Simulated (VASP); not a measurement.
VASP runs on AlB$_{2}$ (AlB2 type) share one base input (PBE GGA, plane waves, VASP's PBE PAW potentials (set 64)) and change the settings named in each case.

### KPOINTS
```
Automatic mesh
0
G
10 10 8
0 0 0
```

INCAR:
```
! general
SYSTEM = AlB2
PREC   = Accurate
ENCUT  = 520   ! plane-wave cut-off (eV)
LREAL  = .FALSE.   ! projection in real space or not
LASPH  = .TRUE.

! electronic loop
EDIFF  = 1E-6
NELM   = 100   ! most electronic steps
ALGO   = Normal

! smearing
ISMEAR = 1   ! Methfessel-Paxton
SIGMA  = 0.1

! functional
GGA    = PE   ! PBE

! ions
ISIF   = 2   ! forces and stress, cell fixed

! output
LWAVE  = .FALSE.
LCHARG = .FALSE.
```

File POSCAR:
```
AlB2
1
    1.5351000000    -2.6588710000     0.0000000000
    1.5351000000     2.6588710000     0.0000000000
    0.0000000000     0.0000000000     3.3252000000
Al B
1 2
Direct
  0.0000000000   0.0000000000   0.0000000000
  0.3333330000   0.6666670000   0.5000000000
  0.6666670000   0.3333330000   0.5000000000
```

POTCAR, in this order: Al B (PBE.64 set). Program: vasp_std.

| change | irreducible k-points |
|---|---|
| base run | 70 |
| ISYM = -1 | 800 |
| ISYM = 0 | 404 |
| ISYM = 1 | 70 |
| SYMPREC = 1E-3 | 70 |

Left out are runs that ran out of time, are held back, or changed the cell or the kind of run, fixed moments of cells without a moment, rows past the twelfth, gaps on odd meshes, pressures of charged cells and columns that move by less than the noise.

The compound is AlB2 in the AlB2 type structure. The cell was not relaxed at this level. The electron count is odd and the run is not spin-polarised, which forces a metal.
